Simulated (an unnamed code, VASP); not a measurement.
## Cross-check of ZnSe (ZnSe, zinc blende at a = 5.606 A) between VASP and the unnamed code

Aim: how closely do two programs agree when they are given the same cell, functional and k mesh? The cell is taken from a series of runs on this material, whose earlier steps may have relaxed, scaled, displaced or heated it; both programs get it as it stands.

Main program and level: unnamed code; plane waves, with VASP 6.6.1 beside it; LDA.

## 1. Set-up

The structure is cubic, space group F-43m (No. 216). The conventional cell has a = 5.606 Å, b = 5.606 Å, c = 5.606 Å, α = 90.00°, β = 90.00°, γ = 90.00°. Nearest to Zn lie 4 Se at 2.43 Å. Se has 4 Zn at 2.43 Å nearest. Farther neighbours and most contacts between anions are not listed.

Coordinates:

```cif
data_structure
_symmetry_space_group_name_H-M 'P 1'
_symmetry_Int_Tables_number 1
_cell_length_a 5.6060
_cell_length_b 3.9640
_cell_length_c 3.9640
_cell_angle_alpha 90.000
_cell_angle_beta 90.000
_cell_angle_gamma 90.000
_cell_volume 88.09
loop_
_atom_site_label
_atom_site_type_symbol
_atom_site_fract_x
_atom_site_fract_y
_atom_site_fract_z
_atom_site_occupancy
Zn1 Zn 0.00000 0.00000 0.00000 1
Zn2 Zn 0.50000 0.50000 0.50000 1
Se3 Se 0.25000 0.50000 0.00000 1
Se4 Se 0.75000 0.00000 0.50000 1
```

## 2. VASP: single point, LDA

With cell and atoms fixed, the geometry can't cause a difference; cores, projectors, grids and the points listed under the comparison can.

Lines of VASP's logs that name or quote its potential files are left out.

INCAR

```
SYSTEM = ZnSe
PREC = Accurate
ENCUT = 400
EDIFF = 1E-06
NELM = 120
ISMEAR = -1
SIGMA = 0.02
LREAL = .FALSE.
ALGO = Normal
GGA = PW92
NBANDS = 24
LORBIT = 11
LWAVE = .FALSE.
LCHARG = .FALSE.
ISIF = 2
LASPH = .TRUE.
GGA_COMPAT = .FALSE.
EFERMI = MIDGAP
```

POSCAR

```
ZnSe
1.0
    5.6060000000      0.0000000000      0.0000000000
    0.0000000000      3.9640406153      0.0000000000
    0.0000000000      0.0000000000      3.9640406153
Zn Se
2 2
Direct
    0.0000000000      0.0000000000      0.0000000000
    0.5000000000      0.5000000000      0.5000000000
    0.2500000000      0.5000000000      0.0000000000
    0.7500000000      0.0000000000      0.5000000000
```

KPOINTS

```
Automatic mesh
0
Gamma
6 8 8
0 0 0
```

The projector-augmented-wave data sets are Zn and Se (LDA family, release 64).

Launch:

```console
mpirun -np 1 vasp_std
```

Numbers of over 12 decimals in the logs are rounded to 6 here.

The log of the run:

```text
[banner, memory and clock lines left out]
running    1 mpi-ranks, on    1 nodes
 distrk:  each k-point on    1 cores,    1 groups
 distr:  one band on    1 cores,    1 groups

 POSCAR found type information on POSCAR ZnSe
 POSCAR found :  2 types and       4 ions
|                                                                             |
|               ----> ADVICE to this user running VASP <----                  |
|                                                                             |
|     You enforced a specific xc type in the INCAR file but a different       |
|     [... a line on the potential file left out ...]
|     I HOPE YOU KNOW WHAT YOU ARE DOING!                                     |
|                                                                             |

 LDA part: xc-table for (Slater(with rela. corr.)+PW92), standard interpolation
 POSCAR, INCAR and KPOINTS ok, starting setup
 FFT: planning ... GRIDC
 FFT: planning ... GRID_SOFT
 FFT: planning ... GRID
 WAVECAR not read
 entering main loop
       N       E                     dE             d eps       ncg     rms          rms(c)
DAV:   1     0.202339789608E+03    0.20234E+03   -0.14899E+04  2880   0.146E+03
DAV:   2     0.152420718291E+01   -0.20082E+03   -0.19487E+03  3144   0.314E+02
DAV:   3    -0.151031575219E+02   -0.16627E+02   -0.16562E+02  3536   0.962E+01
DAV:   4    -0.153485996889E+02   -0.24544E+00   -0.24537E+00  3256   0.123E+01
DAV:   5    -0.153505120265E+02   -0.19123E-02   -0.19122E-02  3488   0.999E-01    0.720E+00
DAV:   6    -0.147697269586E+02    0.58079E+00   -0.14368E+00  3872   0.332E+01    0.541E+00
DAV:   7    -0.147399144937E+02    0.29812E-01   -0.79905E-01  3104   0.567E+00    0.205E+00
DAV:   8    -0.147323737821E+02    0.75407E-02   -0.16036E-02  3392   0.147E+00    0.602E-01
DAV:   9    -0.147310791701E+02    0.12946E-02   -0.50078E-03  3976   0.111E+00    0.105E-01
DAV:  10    -0.147310856107E+02   -0.64406E-05   -0.27950E-04  3552   0.259E-01    0.543E-02
DAV:  11    -0.147310995781E+02   -0.13967E-04   -0.60030E-05  3496   0.678E-02    0.699E-03
DAV:  12    -0.147310982822E+02    0.12959E-05   -0.13125E-05  3960   0.737E-02    0.270E-03
DAV:  13    -0.147310982866E+02   -0.43729E-08   -0.12197E-06  1800   0.187E-02
   1 F= -.14731098E+02 E0= -.14731098E+02  d E =-.123249E-14
```

OUTCAR, selected parts (step 2):

```text
ion  position               nearest neighbor table
   1  0.000  0.000  0.000-   3 2.43   4 2.43   4 2.43   3 2.43
   2  0.500  0.500  0.500-   3 2.43   4 2.43   3 2.43   4 2.43
   3  0.250  0.500  0.000-   1 2.43   2 2.43   2 2.43   1 2.43
   4  0.750  0.000  0.500-   1 2.43   2 2.43   1 2.43   2 2.43

  LATTYP: Found a simple tetragonal cell.
 ALAT       =     3.9640406153
 C/A-ratio  =     1.4142135624

 Subroutine GETGRP returns: Found  8 space group operations
 (whereof  8 operations were pure point group operations)

The static configuration has the point symmetry D_2d.

 Found     60 irreducible k-points:

   k-points           NKPTS =     60   k-points in BZ     NKDIM =     60   number of bands    NBANDS=     24

   dimension x,y,z NGX =    40 NGY =   28 NGZ =   28
   dimension x,y,z NGXF=    80 NGYF=   56 NGZF=   56

   ENCUT  =  400.0 eV  29.40 Ry    5.42 a.u.   9.14  6.46  6.46*2*pi/ulx,y,z

   NELECT =      36.0000    total number of electrons

 k-points in reciprocal lattice and weights: Automatic mesh
   0.00000000  0.00000000  0.00000000       0.003
   0.16666667  0.00000000  0.00000000       0.005
   0.33333333  0.00000000  0.00000000       0.005
   0.50000000  0.00000000  0.00000000       0.003
   0.00000000  0.12500000  0.00000000       0.010
   0.16666667  0.12500000  0.00000000       0.021
   0.33333333  0.12500000  0.00000000       0.021
   0.50000000  0.12500000  0.00000000       0.010
   0.00000000  0.25000000  0.00000000       0.010
[...]
0.33333333  0.50000000  0.50000000       0.005
   0.50000000  0.50000000  0.50000000       0.003

 average (electrostatic) potential at core
       1 -37.9962       2 -37.9962       3 -61.9592       4 -61.9592

 E-fermi :   2.4053

 k-point     1 :       0.0000    0.0000    0.0000
  band No.  band energies     occupation
    ...
     14      -0.5189      2.00000
     15      -0.5189      2.00000
     16       1.8038      2.00000
     17       1.8039      2.00000
     18       1.8039      2.00000
     19       3.0067      0.00000
     20       4.5414      0.00000
     21       5.1272      0.00000
     22       7.4984      0.00000
     23       7.4984      0.00000
    ...

 k-point     2 :       0.1667    0.0000    0.0000
  band No.  band energies     occupation
    ...
     14      -0.3965      2.00000
     15      -0.3965      2.00000
     16       0.9817      2.00000
     17       1.5840      2.00000
     18       1.5840      2.00000
     19       3.8895      0.00000
     20       4.6593      0.00000
     21       5.2708      0.00000
     22       7.0926      0.00000
     23       7.8265      0.00000
    ...

 k-point     3 :       0.3333    0.0000    0.0000
  band No.  band energies     occupation
    ...
     14      -0.1460      2.00000
     15      -0.0494      2.00000
     16      -0.0494      2.00000
     17       1.0628      2.00000
     18       1.0628      2.00000
     19       5.0076      0.00000
     20       5.0828      0.00000
     21       5.6194      0.00000
     22       6.3104      0.00000
     23       8.6724      0.00000
    ...

  Total       -0.7504894     -0.7450757     -0.7450757      0.0000000      0.0000000      0.0000000
  in kB      -13.6497872    -13.5513224    -13.5513224      0.0000000      0.0000000      0.0000000
  external PRESSURE =     -13.5841440 kB  Pullay stress =       0.0000000 kB

  energy-cutoff  :      400.00
  volume of cell :       88.09
      direct lattice vectors                 reciprocal lattice vectors
     5.606000000  0.000000000  0.000000000     0.178380307  0.000000000  0.000000000
     0.000000000  3.964040615  0.000000000     0.000000000  0.252267849  0.000000000
     0.000000000  0.000000000  3.964040615     0.000000000  0.000000000  0.252267849

 POSITION                                       TOTAL-FORCE (eV/Angst)
 -----------------------------------------------------------------------------------
      0.00000      0.00000      0.00000         0.000000     -0.000000     -0.000000
      2.80300      1.98202      1.98202         0.000000      0.000000     -0.000000
      1.40150      1.98202      0.00000         0.000000      0.000000      0.000000
      4.20450      0.00000      1.98202         0.000000     -0.000000      0.000000
 -----------------------------------------------------------------------------------
    total drift:                                0.000002      0.000000     -0.000000

  FREE ENERGIE OF THE ION-ELECTRON SYSTEM (eV)
  ---------------------------------------------------
  free  energy   TOTEN  =       -14.7310982866 eV

  energy  without entropy=      -14.7310982866  energy(sigma->0) =      -14.73109829

 total charge
# of ion       s       p       d       tot
------------------------------------------
    1        0.554   0.480   9.786  10.820
    2        0.554   0.480   9.786  10.820
    3        1.441   2.431   0.033   3.905
    4        1.441   2.431   0.033   3.905
--------------------------------------------------
tot          3.990   5.822  19.639  29.450

[... 3 further parts left out ...]
```

The run ends at a pressure of -1.36 GPa.

## 3. The unnamed code: single point, LDA

The unnamed code runs on its default PAW (the set named soft_2) files.

The same cell, functional (in two slightly different forms), mesh and smearing now go to the unnamed code, which takes its cutoff from its data sets.

input.yaml

```yaml
crystal:
  lattice:
    - [5.606, 0.0, 0.0]
    - [0.0, 3.9640406153, 0.0]
    - [0.0, 0.0, 3.9640406153]
  atoms:
    - { symbol: Zn, position: [0.0, 0.0, 0.0] }
    - { symbol: Se, position: [0.25, 0.5, 0.0] }
    - { symbol: Zn, position: [0.5, 0.5, 0.5] }
    - { symbol: Se, position: [0.75, 0.0, 0.5] }
kpoints:
  mp_grid: { grid: [6, 8, 8] }
hamiltonian:
  xc: lda
scf:
  occupations: { method: fermi_dirac, width: 0.02 }
  convergence: { dr2_threshold: 1.0e-08 }
output:
  eigenvalues: true
checkpoint:
  write: az.b.run
  compress: false
  write_wavefunctions: false
```

Launch:

```console
dft run input.yaml --threads 4 --pin off --max-ram 8192MiB --backend cpu --events-out ev --progress --plain --runs-dir out
```

The log of the run:

```text
Engine: dft, aarch64-unknown-linux-gnu
Pseudopotentials: kind: paw
Pseudopotential: Zn, paw, valence charge 12, recommended cutoff 420 eV (normal), Zn.paw
Pseudopotential: Se, paw, valence charge 16, recommended cutoff 420 eV (normal), Se.paw
Functional definition: SPW92
  exchange = slater_x
  correlation = pw_c
Crystal: 4 atoms, lattice volume = 88.091 Å³
Basis set: ecut = 420 eV, 1715 PW (Γ)
Bands: 34, of which v1, the nominal top of the filled ones, is band 28 counted from 1 (27 counted from 0)
Symmetry: 16 space group operations
Space group: F-43m (ITA 216), of the structure as read, at distance tolerance 4.4e-5 Å
k-points: 60 of 384 (time reversal used)
Non-local potential: Zn, projectors of the file, l = 0: 2, l = 1: 2, l = 2: 3, l = 3: 1
Non-local potential: Se, projectors of the file, l = 0: 2, l = 1: 2, l = 2: 3, l = 3: 1
PAW form: soft (Blöchl's): semilocal exchange-correlation on the pseudo side does not see the compensation charge
PAW frozen core: Zn, regenerated for the run's functional, and the local potential with it (the file was generated under x = pbe(κ = 0.804, μ = 0.219515), c = pbe(β = 0.066725))
PAW frozen core: Se, regenerated for the run's functional, and the local potential with it (the file was generated under x = pbe(κ = 0.804, μ = 0.219515), c = pbe(β = 0.066725))
PAW one-centre angular grid: Zn, 590 points (default); XC on 64 Gauss nodes
PAW one-centre angular grid: Se, 590 points (default); XC on 64 Gauss nodes
Initial density: superposition of atomic densities (neutral atoms: chi_scale 0, normalization atom), corrected by the library's trained network
Initial wavefunctions: pseudopotential atomic-orbital guess
Functional: x = slater, c = lda
SCF iter   1: F=—  HF=-17261.698619 eV  |F-HF|=—  |Δ(HF+E_count)|=         —  Δρ=5.37e-3  dr2=1.45e-2  ethr=1.77e-3  ⟨swp⟩=6.1  Hψ=8903  notcnv=0
preconditioner: auto → Resta (q_TF=auto, 2.530 Å⁻¹)  ε∞=5.5  [insulator: Δε(μ)=1.129 eV  Ē_g=11.238 eV  σ=0.020 eV  W_gap=1.00  n_scr=28 (ndim 8)  ℏωp=23.7 eV  f_vac=0.109  D(μ)=0.00/eV (n_scr^D=0)  ε∞_Penn≈5.5]
SCF iter   2: F=—  HF=-17261.694695 eV  |F-HF|=—  |Δ(HF+E_count)|=   3.92e-3  Δρ=2.48e-3  dr2=4.45e-3  ethr=2.58e-5  ⟨swp⟩=2.0  Hψ=3727  notcnv=0  defer=113
SCF iter   3: F=—  HF=-17261.694101 eV  |F-HF|=—  |Δ(HF+E_count)|=   5.94e-4  Δρ=1.76e-3  dr2=1.31e-3  ethr=7.95e-6  ⟨swp⟩=2.0  Hψ=3134  notcnv=0  defer=53
automatic band count: iteration 3 solves 33 bands in place of 34: the levels show a gap, and the empty bands left out lie too high to hold charge; the band table lists the bands solved (type scf.n_extra_bands for more)
SCF iter   4: F=—  HF=-17261.693599 eV  |F-HF|=—  |Δ(HF+E_count)|=   5.02e-4  Δρ=3.03e-4  dr2=6.98e-5  ethr=2.34e-6  ⟨swp⟩=2.0  Hψ=2866  notcnv=0  defer=53
SCF iter   5: F=—  HF=-17261.693606 eV  |F-HF|=—  |Δ(HF+E_count)|=   7.43e-6  Δρ=9.53e-5  dr2=9.75e-6  ethr=1.25e-7  ⟨swp⟩=2.0  Hψ=3591  notcnv=0  defer=53
SCF iter   6: F=—  HF=-17261.693608 eV  |F-HF|=—  |Δ(HF+E_count)|=   1.85e-6  Δρ=2.43e-5  dr2=7.08e-7  ethr=1.74e-8  ⟨swp⟩=2.7  Hψ=3273  notcnv=0  defer=53
SCF iter   7: F=—  HF=-17261.693608 eV  |F-HF|=—  |Δ(HF+E_count)|=   6.07e-8  Δρ=8.97e-6  dr2=7.90e-8  ethr=1.26e-9  ⟨swp⟩=2.0  Hψ=3607  notcnv=0  defer=53
SCF iter   8: F=-17261.693608 eV  HF=-17261.693608 eV  |F-HF|=9.02e-10  |Δ(HF+E_count)|=   5.53e-8  Δρ=1.41e-6  dr2=2.04e-9  ethr=1.79e-11  ⟨swp⟩=5.0  Hψ=7294  notcnv=0
SCF 1 converged in 8 iterations: F = -17261.693608 eV  dr2 = 2.04e-9
  greatest PAW one-centre occupation: 1.000 electrons in one spin orbital (limit 2), on the Se atom at site 3 (counted from 0), in its partial waves of l = 2
SCF converged after 8 iterations
Free energy (F): -17261.693608 eV
Harris-Foulkes:  -17261.693608 eV  (|F-HF|=9.02e-10)
Internal energy: -17261.693608 eV  (E = F + TS)
E sigma→0 (E₀):  -17261.693608 eV
Fermi energy:    7.504612 eV
--- Per-component energies (eV) ---
  E_band       = -768.058272
  E_kinetic    = 503.190410
  E_local      = -8708.527847  (includes V_loc(G=0)·N_el)
  E_nonlocal   = 55.035941
  E_hartree    = 4027.948338
  E_xc         = -478.904281
  E_vxc        = -304.936122  (∫ρ·V_xc dr)
  E_paw        = -7166.300893  (= ΣΔE_a)
  E_vpaw       = -368.716144  (= ΣTr[D̂ρ^β])
  E_aug_tail   = -0.001918  (compensation charges beyond the density's cutoff)
  E_ewald      = -5501.682366
  E_core_change = 7.549007  (= ΣΔE_core)
  E_smearing   = -0.000000  (= −TS)
  E_closure    = -0.000000  (closes the sum)
  Σ components = -17261.693608   (vs F -17261.693608, Δ=0.00e0)
--- Band table (eV; the first three rows and the last of 60) ---
  k-point 0: bands = [... 24 lower, 4.5900, 6.9102, 6.9103, 6.9103, 8.0749, 9.6525, 10.2344, 12.6176, ... 1 higher]
  k-point 1: bands = [... 24 lower, 4.6993, 5.8949, 6.6513, 6.8608, 8.9533, 9.9501, 10.8483, 12.4319, ... 1 higher]
  k-point 2: bands = [... 24 lower, 4.5582, 5.0055, 5.9526, 6.6943, 9.9367, 10.3173, 12.3586, 12.4615, ... 1 higher]
  k-point 59: bands = [... 24 lower, 3.9748, 3.9748, 4.0576, 4.0576, 12.2593, 12.2593, 12.5080, 12.5080, ... 1 higher]
```

It took 4.1 s on 4 threads of Arm Neoverse V2, shared host; peak memory 0.41 GiB.

Reading the cycles: dr2 is the Hartree energy of the density residual (eV), the measure of convergence; HF is the Harris–Foulkes estimate of the energy, which meets the free energy F at convergence.

## 4. Side by side

Known differences besides the potentials themselves: the data sets hold 56 valence electrons in the unnamed code (on its default PAW (the set named soft_2) files) and 36 in VASP; the cutoff is 420 eV in the unnamed code and 400 eV in VASP; VASP's log shows a relativistic correction to its local exchange, the unnamed code's none. Total energies have different zeros and are not compared.

Both answers:

| quantity | unnamed code | VASP | difference |
| --- | --- | --- | --- |
| gap on the k mesh (eV) | 1.165 | 1.203 | -0.038 |

A gap on the mesh is an upper bound, since the band edges may lie between its points.

## 5. Summary of results

```yaml
difference_in_gap_on_the_k_mesh_single_point_lda: -0.038 eV
```

What this shows: The difference in gap on the k mesh is -0.038 eV (single point, LDA), within the 0.08 eV picked in this series as the mark of a large difference. The data sets hold unlike numbers of valence electrons (56 in the unnamed code and 36 in VASP), so part of the differences may come from the potentials. Such differences can come from data sets, numerical settings and the points named under the comparisons, not from the functional's error against experiment.

[Lines on the potential files, build, host, timing and source positions are cut from VASP's logs without a mark.]

[Logs are printed without paths, hosts, clocks, repeated set-up lines and the standing remarks that a program may print on its own settings, such as how far it seeks lower states.]

[Hosts, paths, dates, database ids (printed as entryN), source tags and the programs' standing remarks are cut or masked in the printed files.]

[VASP runs that did not converge can be left out without a line of their own.]
